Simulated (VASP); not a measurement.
A convergence study with VASP on Si (diamond): a few settings are varied, all else stays as given below, so the limit is that of these other settings. The cell's lengths are 1 % over those of the tabulated start and one atom is moved, so it is off equilibrium.

```
Si
1.0
    0.00000     2.74266     2.74266
    2.74266     0.00000     2.74266
    2.74266     2.74266     0.00000
Si
2
Direct
  0.00000   0.00000   0.00000
  0.23895   0.26105   0.26105
```

These are PBEsol GGA, VASP's PBE PAW potentials (set 64) (plane waves; VASP) values and carry that method's errors. The last row used: ADDGRID = .TRUE., 500 eV cut-off, 9×9×9 Γ-centred mesh, Gaussian smearing of 0.050 eV, potentials Si.

Gaps are read on the run's mesh, which can miss a band edge.

```
setting                                         E (eV/atom)  pressure (GPa)  largest force (eV/Å)  gap on the mesh (eV)  plane waves
----------------------------------------------  -----------  --------------  --------------------  --------------------  -----------
ADDGRID = unset, ENCUT = 200, PREC = Low            -5.7096           -2.42                 0.763                 0.190          283
ADDGRID = unset, ENCUT = 200, PREC = Normal         -5.7097           -2.41                 0.765                 0.190          283
ADDGRID = .TRUE., ENCUT = 200, PREC = Normal        -5.7097           -2.42                 0.765                 0.190          283
ADDGRID = unset, ENCUT = 200, PREC = Accurate       -5.7097           -2.42                 0.765                 0.190          283
ADDGRID = .TRUE., ENCUT = 200, PREC = Accurate      -5.7097           -2.42                 0.765                 0.190          283
ADDGRID = unset, ENCUT = 300, PREC = Low                [?]             [?]                 0.764                 0.186          531
ADDGRID = unset, ENCUT = 300, PREC = Normal         -5.7274           -2.39                 0.766                 0.186          531
ADDGRID = .TRUE., ENCUT = 300, PREC = Normal        -5.7274           -2.39                 0.766                 0.186          531
ADDGRID = unset, ENCUT = 300, PREC = Accurate       -5.7274           -2.39                 0.766                 0.186          531
ADDGRID = .TRUE., ENCUT = 300, PREC = Accurate      -5.7274           -2.39                 0.766                 0.186          531
ADDGRID = unset, ENCUT = 400, PREC = Low                [?]           -2.30                   [?]                 0.183          759
ADDGRID = unset, ENCUT = 400, PREC = Normal         -5.7300           -2.30                 0.764                 0.183          759
ADDGRID = .TRUE., ENCUT = 400, PREC = Normal        -5.7300           -2.30                 0.764                 0.183          759
ADDGRID = unset, ENCUT = 400, PREC = Accurate       -5.7300           -2.30                 0.764                 0.183          759
ADDGRID = .TRUE., ENCUT = 400, PREC = Accurate      -5.7300           -2.30                 0.764                 0.183          759
ADDGRID = unset, ENCUT = 500, PREC = Low            -5.7300           -2.30                 0.764                 0.183         1067
ADDGRID = unset, ENCUT = 500, PREC = Normal         -5.7300           -2.29                 0.764                 0.183         1067
ADDGRID = .TRUE., ENCUT = 500, PREC = Normal        -5.7300           -2.29                 0.764                 0.183         1067
ADDGRID = unset, ENCUT = 500, PREC = Accurate       -5.7300           -2.29                 0.764                 0.183         1067
ADDGRID = .TRUE., ENCUT = 500, PREC = Accurate      -5.7300           -2.29                 0.764                 0.183         1067
```

Question: Complete the blanks.

Answer: 
- ADDGRID = unset, ENCUT = 400, PREC = Low, E (eV/atom): -5.7299
- ADDGRID = unset, ENCUT = 400, PREC = Low, largest force (eV/Å): 0.762
- ADDGRID = unset, ENCUT = 300, PREC = Low, E (eV/atom): -5.7273
- ADDGRID = unset, ENCUT = 300, PREC = Low, pressure (GPa): -2.40

Left out are rungs that failed or repeat a setting and relaxations that didn't move; long series are thinned to 24 rows.

The compound is Si in the diamond structure. The cell was not relaxed at this level, it is distorted from the ideal structure.
